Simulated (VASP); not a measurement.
# Nb in VASP: further runs, part 2 of 2

VASP 6.6.1. The steps go on from the part before.

**3. Single point, PBE**

This run uses another cell than the first one, of 362.12 Å³/atom, 1.141 times its volume.

Input file INCAR:

```
PREC     = Accurate       # precision mode
ENCUT    = 520            # plane-wave cutoff, eV
EDIFF    = 1E-6           # SCF threshold, eV
ISMEAR   = -1             # smearing method
SIGMA    = 0.05           # smearing width, eV
LREAL    = F              # projectors in reciprocal space
LASPH    = T              # aspherical terms in the spheres
NELM     = 60             # most SCF steps
ALGO     = Normal         # electronic algorithm
ISIF     = 2              # what is computed and relaxed
LWAVE    = F              # write WAVECAR
LCHARG   = F              # write CHGCAR
GGA      = PE             # functional
NBANDS   = 12             # bands
```

Input file KPOINTS:

```
regular mesh
0
Gamma
  1 1 46
```

Input file POSCAR:

```
Nb
1.0
   12.0000000000      0.0000000000      0.0000000000
    0.0000000000     12.0000000000      0.0000000000
    0.0000000000      0.0000000000      2.5147500000
Nb
1
Direct
    0.5000000000      0.5000000000      0.0000000000
```

Potentials or basis: VASP PAW PBE potentials, release 64 (Nb_sv).

Run with:

```console
> cat potpaw_PBE.64/Nb_sv/POTCAR > POTCAR
> mpirun -np 1 vasp_std > vasp.out
```

OUTCAR:

```text
PREC = Accurate
   ENCUT = 520
   EDIFF = 1E-6
   ISMEAR = -1
   LREAL = F
   LASPH = T
   NELM = 60
   ISIF = 2
   GGA = PE

 ion  position               nearest neighbor table
   1  0.500  0.500  0.000-

  LATTYP: Found a simple tetragonal cell.
 ALAT       =    12.0000000000
 C/A-ratio  =     0.2095625000

  Lattice vectors:

 A1 = (  12.0000000000,   0.0000000000,   0.0000000000)
 A2 = (   0.0000000000,  12.0000000000,   0.0000000000)
 A3 = (   0.0000000000,   0.0000000000,   2.5147500000)

Analysis of symmetry for initial positions (statically):
=====================================================================
 Subroutine PRICEL returns:
 Original cell was already a primitive cell.

 Routine SETGRP: Setting up the symmetry group for a
 simple tetragonal supercell.

 Subroutine GETGRP returns: Found 16 space group operations
 (whereof 16 operations were pure point group operations)
 out of a pool of 16 trial point group operations.

The static configuration has the point symmetry D_4h.

Analysis of symmetry for dynamics (positions and initial velocities):
=====================================================================
 Subroutine PRICEL returns:
 Original cell was already a primitive cell.

 Routine SETGRP: Setting up the symmetry group for a
 simple tetragonal supercell.

 Subroutine GETGRP returns: Found 16 space group operations
 (whereof 16 operations were pure point group operations)
 out of a pool of 16 trial point group operations.

The dynamic configuration has the point symmetry D_4h.

 Subroutine INISYM returns: Found 16 space group operations
 (whereof 16 operations are pure point group operations),
 and found     1 'primitive' translations

----------------------------------------------------------------------------------------

                                     Primitive cell

  volume of cell :     362.1240

  direct lattice vectors                    reciprocal lattice vectors
    12.000000000  0.000000000  0.000000000     0.083333333  0.000000000  0.000000000
[... 111 lines left out ...]
   IVDW    =     0    specifies the selected vdW correction
   LEPSILON=     F    determine dielectric tensor
   LRPA    =     F    only Hartree local field effects (RPA)
 non-spin polarized calculation
  energy-cutoff  :      520.00
  volume of cell :      362.12
 maximum number of plane-waves:      9781
 NGX is ok and might be reduce to    90
   NGX = 45   NGY = 45   NGZ =  9

 number of electron      13.0000001 magnetization

 Free energy of the ion-electron system (eV)
  ---------------------------------------------------
  ext. energy  EPLUGINS =         0.00000000
  ---------------------------------------------------
  free energy    TOTEN  =        -5.55926793 eV

  energy without entropy =       -5.52895876  energy(sigma->0) =       -5.54411335

 E-fermi :  -3.3208     XC(G=0):  -1.7524

 val. band max:       -3.3531942317   @ k =   0.0000   0.0000   0.1304
 cond. band min:      -3.3152239567   @ k =   0.0000   0.0000   0.2391
 fundamental gap:      0.0379702750
 Fermi energy:        -3.3208131599

 k-point     1 :       0.0000    0.0000    0.0000
  band No.  band energies     occupation
      1     -58.4508      2.00000
      2     -34.6193      2.00000
      3     -34.6193      2.00000
      4     -32.8926      2.00000
      5      -6.2937      2.00000
      6      -4.4474      2.00000
      7      -3.5782      1.98843
      8      -3.5778      1.98835
      9      -1.6474      0.00000
     10      -1.6474      0.00000
     11       0.4479      0.00000
     12       1.0304      0.00000
[... 331 lines left out ...]
 k-point    24 :       0.0000    0.0000    0.5000
  band No.  band energies     occupation
      1     -58.0614      2.00000
      2     -35.3672      2.00000
      3     -34.2982      2.00000
      4     -34.2982      2.00000
      5      -5.2496      2.00000
      6      -5.2496      2.00000
      7      -1.8781      0.00000
      8      -1.8781      0.00000
      9      -0.8889      0.00000
     10       1.3269      0.00000
     11       4.3579      0.00000
     12       4.3579      0.00000

------------------------ aborting loop because EDIFF is reached ----------------------------------------

  FORCE on cell =-STRESS in cart. coord.  units (eV):
  Direction    XX          YY          ZZ          XY          YZ          ZX
  --------------------------------------------------------------------------------------
  -------------------------------------------------------------------------------------
  Total       -0.0176310     -0.0176310     -4.9514159      0.0000000      0.0000000     -0.0000000
  in kB       -0.0780062     -0.0780062    -21.9069883      0.0000000      0.0000000     -0.0000000
  external PRESSURE =      -7.3543336 kB  Pullay stress =       0.0000000 kB

 VOLUME and BASIS-vectors are now :
 -----------------------------------------------------------------------------
  energy-cutoff  :      520.00
  volume of cell :      362.12
      direct lattice vectors                 reciprocal lattice vectors
    12.000000000  0.000000000  0.000000000     0.083333333  0.000000000  0.000000000
     0.000000000 12.000000000  0.000000000     0.000000000  0.083333333  0.000000000
     0.000000000  0.000000000  2.514750000     0.000000000  0.000000000  0.397653842

 POSITION                                       TOTAL-FORCE (eV/Angst)
 -----------------------------------------------------------------------------------
      6.00000      6.00000      0.00000         0.000000      0.000000      0.000000
 -----------------------------------------------------------------------------------
    total drift:                                0.000000     -0.000000     -0.000000

  FREE ENERGIE OF THE ION-ELECTRON SYSTEM (eV)
  ---------------------------------------------------
  free  energy   TOTEN  =        -5.5592679273 eV

  energy  without entropy=       -5.5289587629  energy(sigma->0) =       -5.54411335
```

It took 55 s on 1 thread of Intel Xeon 6975P-C (Granite Rapids), shared host; peak memory 0.41 GiB.

Results:

| Quantity | Value |
| --- | --- |
| Free energy | -5.5593 eV |
| Band gap on the k mesh | none (metal or under the smearing width) |

**4. Single point, PBE, collinear spin, typed start**

This run uses another cell than the first one, of 331.08 Å³/atom, 1.043 times its volume.

Input file INCAR:

```
  ALGO = Normal
  EDIFF = 1E-6
  ENCUT = 520
  GGA = PE
  ISIF = 2
  ISMEAR = -1
  ISPIN = 2
  LASPH = True
  LCHARG = False
  LMAXMIX = 4
  LORBIT = 11
  LREAL = False
  LWAVE = False
  MAGMOM = 0.3
  NBANDS = 16
  NELM = 150
  PREC = Accurate
  SIGMA = 0.05
```

Input file KPOINTS:

```
k-points
0
Gamma
  1 1 46
```

Changes to POSCAR since step 3:

```diff
@@ -4,3 +4,3 @@
     0.0000000000     12.0000000000      0.0000000000
-    0.0000000000      0.0000000000      2.5147500000
+    0.0000000000      0.0000000000      2.2992000000
 Nb
```

Run with:

```console
> cat potpaw_PBE.64/Nb_sv/POTCAR > POTCAR
> mpirun -np 1 vasp_std > vasp.out
```

Run time: 2.8 min. Hardware: 1 thread of Intel Xeon 6975P-C (Granite Rapids), shared host; peak memory 0.57 GiB.

The run converged. Its results:

| Property | Result |
| --- | --- |
| Free energy | -5.7939 eV |
| Band gap on the k mesh | none (metal or under the smearing width) |
| Net moment | 0.00 μB per cell |
| Valence electrons inside the program's atomic spheres | Nb 11.03 |

Levels at points of the mesh, in eV from the Fermi level:
Spin up:
```
           k point  band 3  band 4  band 5  band 6  band 7  band 8  band 9  band 10
(0.00, 0.00, 0.00)  -31.16  -28.41   -3.16   -1.46   -0.42   -0.42    1.71     1.71
(0.00, 0.00, 0.50)  -30.48  -30.48   -2.71   -2.71    2.10    2.10    3.45     5.85
```
Spin down:
```csv
k point,band 3,band 4,band 5,band 6,band 7,band 8,band 9,band 10
"(0.00, 0.00, 0.00)",-31.16,-28.41,-3.16,-1.46,-0.42,-0.42,1.71,1.71
"(0.00, 0.00, 0.50)",-30.48,-30.48,-2.71,-2.71,2.10,2.10,3.45,5.85
```

**5. Summary**

| spin | cell | gap on the mesh (eV) |
| --- | --- | --- |
| off | P4/mmm, 317.29 Å³/atom | none |
| off | P4/mmm, 362.12 Å³/atom | none |
| collinear, typed start | P4/mmm, 331.08 Å³/atom | none |

Alike in all rows: task single point; level PBE; potentials or basis VASP PAW PBE potentials, release 64 (Nb_sv); k mesh 1 × 1 × 46; cutoff (eV) 520; smearing fermi-dirac 0.05 eV.

Every run on the cell as given and a fine mesh finds a metal.

Absolute energies hang on the potentials; compare differences alone.
